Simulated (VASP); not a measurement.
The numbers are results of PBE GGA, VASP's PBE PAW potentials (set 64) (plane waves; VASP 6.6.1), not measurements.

The input files of a VASP run:

File KPOINTS:
```
Automatic mesh
0
Gamma
4 4 4
0 0 0
```

### POSCAR
```
Mg2Si
1
    0.0000000000     3.1750000000     3.1750000000
    3.1750000000     0.0000000000     3.1750000000
    3.1750000000     3.1750000000     0.0000000000
Mg Si
2 1
Direct
  0.2500000000   0.2500000000   0.2500000000
  0.7500000000   0.7500000000   0.7500000000
  0.0000000000   0.0000000000   0.0000000000
```

INCAR:
```
ENCUT = 500   # plane-wave cut-off (eV)
LCHARG = .FALSE.
SIGMA = 0.01   # width (eV)
NELM = 100   # most electronic steps
SYSTEM = Mg2Si
LREAL = .FALSE.
LWAVE = .TRUE.
EDIFF = 1E-8   # SCF stop (eV)
PREC = Normal
ALGO = Normal
ISMEAR = 0
GGA = PE
LASPH = .TRUE.   # aspherical one-centre terms
```

POTCAR, in this order: Mg_sv_GW Si_GW (PBE.64 set). Program: vasp_std.

Output of the run:

OUTCAR:
```
 ion  position               nearest neighbor table
   1  0.250  0.250  0.250-   3 2.75   3 2.75   3 2.75   3 2.75
   2  0.750  0.750  0.750-   3 2.75   3 2.75   3 2.75   3 2.75
   3  0.000  0.000  0.000-   2 2.75   2 2.75   2 2.75   1 2.75   1 2.75   1 2.75   2 2.75   1 2.75
  LATTYP: Found a face centered cubic cell.
 ALAT       =     6.3500000000
 Subroutine PRICEL returns:
 Original cell was already a primitive cell.
 Subroutine GETGRP returns: Found 48 space group operations
The static configuration has the point symmetry O_h .
The dynamic configuration has the point symmetry O_h .
 Subroutine INISYM returns: Found 48 space group operations
 Subroutine IBZKPT returns following result:
 Found      8 irreducible k-points:

 Following reciprocal coordinates:
            Coordinates               Weight
  0.000000  0.000000  0.000000      1.000000
  0.250000  0.000000  0.000000      8.000000
  0.500000  0.000000  0.000000      4.000000
  0.250000  0.250000  0.000000      6.000000
  0.500000  0.250000  0.000000     24.000000
 -0.250000  0.250000  0.000000     12.000000
  0.500000  0.500000  0.000000      3.000000
 -0.250000  0.500000  0.250000      6.000000
   k-points           NKPTS =      8   k-points in BZ     NKDIM =      8   number of bands    NBANDS=     16
   number of dos      NEDOS =    301   number of ions     NIONS =      3
   total plane-waves  NPLWV =  21952
   dimension x,y,z NGX =    28 NGY =   28 NGZ =   28
   dimension x,y,z NGXF=    56 NGYF=   56 NGZF=   56
   ions per type =               2   1
   PREC   = normal    normal or accurate (medium, high low for compatibility)
   ISTART =      0    job   : 0-new  1-cont  2-samecut
   ICHARG =      2    charge: 1-file 2-atom 10-const
   ISPIN  =      1    spin polarized calculation?
   LNONCOLLINEAR =      F non collinear calculations
   LSORBIT =      F    spin-orbit coupling
   INIWAV =      1    electr: 0-lowe 1-rand  2-diag
   ENCUT  =  500.0 eV  36.75 Ry    6.06 a.u.   8.19  8.19  8.19*2*pi/ulx,y,z
   NELM   =    100;   NELMIN=  2; NELMDL= -5     # of ELM steps
...
```

File OSZICAR:
```
       N       E                     dE             d eps       ncg     rms          rms(c)
DAV:   1     0.362911275587E+03    0.36291E+03   -0.16040E+04   264   0.232E+03
DAV:   2     0.217371581462E+02   -0.34117E+03   -0.33691E+03   256   0.691E+02
DAV:   3    -0.320662030477E+02   -0.53803E+02   -0.53383E+02   376   0.265E+02
DAV:   4    -0.372731138439E+02   -0.52069E+01   -0.52067E+01   320   0.125E+02
DAV:   5    -0.372990327048E+02   -0.25919E-01   -0.25919E-01   384   0.628E+00    0.403E+01
DAV:   6    -0.371075821398E+02    0.19145E+00   -0.18237E-01   352   0.307E+00    0.249E+01
DAV:   7    -0.370351181108E+02    0.72464E-01   -0.17376E-01   312   0.340E+00    0.453E-01
DAV:   8    -0.370332355530E+02    0.18826E-02   -0.17745E-02   336   0.857E-01    0.114E-01
DAV:   9    -0.370340893098E+02   -0.85376E-03   -0.15853E-03   312   0.324E-01    0.105E-01
DAV:  10    -0.370342609469E+02   -0.17164E-03   -0.47186E-04   400   0.832E-02    0.655E-02
DAV:  11    -0.370342676226E+02   -0.66757E-05   -0.28337E-05   320   0.591E-02    0.256E-02
DAV:  12    -0.370342685647E+02   -0.94203E-06   -0.31496E-06   296   0.170E-02    0.980E-03
DAV:  13    -0.370342686312E+02   -0.66569E-07   -0.73410E-07   344   0.102E-02    0.323E-03
DAV:  14    -0.370342686127E+02    0.18505E-07   -0.87314E-08   200   0.185E-03    0.735E-04
DAV:  15    -0.370342686243E+02   -0.11566E-07   -0.52170E-09   272   0.101E-03    0.822E-05
DAV:  16    -0.370342686264E+02   -0.20987E-08   -0.87830E-10   184   0.459E-04
   1 F= -.37034269E+02 E0= -.37034269E+02  d E =-.174989E-25
```

OUTCAR:
```
------------------------ aborting loop because EDIFF is reached ----------------------------------------
  FORCE on cell =-STRESS in cart. coord.  units (eV):
  Direction    XX          YY          ZZ          XY          YZ          ZX
  --------------------------------------------------------------------------------------
  Total       -0.1438288     -0.1438288     -0.1438288      0.0000000      0.0000000      0.0000000
  in kB       -3.5999395     -3.5999395     -3.5999395      0.0000000      0.0000000      0.0000000
  external PRESSURE =      -3.5999395 kB  Pullay stress =       0.0000000 kB
  volume of cell :       64.01
      direct lattice vectors                 reciprocal lattice vectors
     0.000000000  3.175000000  3.175000000    -0.157480315  0.157480315  0.157480315
     3.175000000  0.000000000  3.175000000     0.157480315 -0.157480315  0.157480315
     3.175000000  3.175000000  0.000000000     0.157480315  0.157480315 -0.157480315
  FREE ENERGIE OF THE ION-ELECTRON SYSTEM (eV)
  ---------------------------------------------------
  free  energy   TOTEN  =       -37.0342686264 eV

  energy  without entropy=      -37.0342686264  energy(sigma->0) =      -37.03426863
```
(Selected blocks of OUTCAR.)

### OUTCAR
```
 val. band max:        3.8754148531   @ k =   0.0000   0.0000   0.0000

 cond. band min:       4.0470794206   @ k =   0.5000   0.5000   0.0000


 Fermi energy:         3.9468742402

 k-point     1 :       0.0000    0.0000    0.0000
  band No.  band energies     occupation
      1     -72.1012      2.00000
      2     -72.0998      2.00000
      3     -38.8661      2.00000
      4     -38.8660      2.00000
      5     -38.8660      2.00000
      6     -38.8515      2.00000
      7     -38.8514      2.00000
      8     -38.8514      2.00000
      9      -5.2450      2.00000
     10       3.8754      2.00000
     11       3.8754      2.00000
     12       3.8754      2.00000
     13       5.7452      0.00000
     14       6.4164      0.00000
     15       6.4164      0.00000
     16       6.4164      0.00000

 k-point     2 :       0.2500    0.0000    0.0000
  band No.  band energies     occupation
      1     -72.1015      2.00000
      2     -72.0990      2.00000
      3     -38.8641      2.00000
      4     -38.8639      2.00000
      5     -38.8639      2.00000
      6     -38.8538      2.00000
      7     -38.8537      2.00000
      8     -38.8536      2.00000
      9      -4.7012      2.00000
     10       1.0754      2.00000
     11       3.4418      2.00000
     12       3.4418      2.00000
     13       5.5139      0.00000
     14       6.8659      0.00000
     15       6.8659      0.00000
     16       8.7024      0.00000

 k-point     3 :       0.5000    0.0000    0.0000
  band No.  band energies     occupation
      1     -72.1002      2.00000
      2     -72.1002      2.00000
      3     -38.8593      2.00000
      4     -38.8589      2.00000
      5     -38.8589      2.00000
      6     -38.8588      2.00000
      7     -38.8588      2.00000
      8     -38.8587      2.00000
      9      -3.8035      2.00000
     10      -0.9057      2.00000
     11       3.1713      2.00000
     12       3.1713      2.00000
     13       5.1140      0.00000
...
```

The compound is Mg2Si in the antifluorite structure. The cell was not relaxed at this level. The k-mesh is coarse (spacing up to 0.43 per Å, 2π included), so the numbers may not be converged in it.
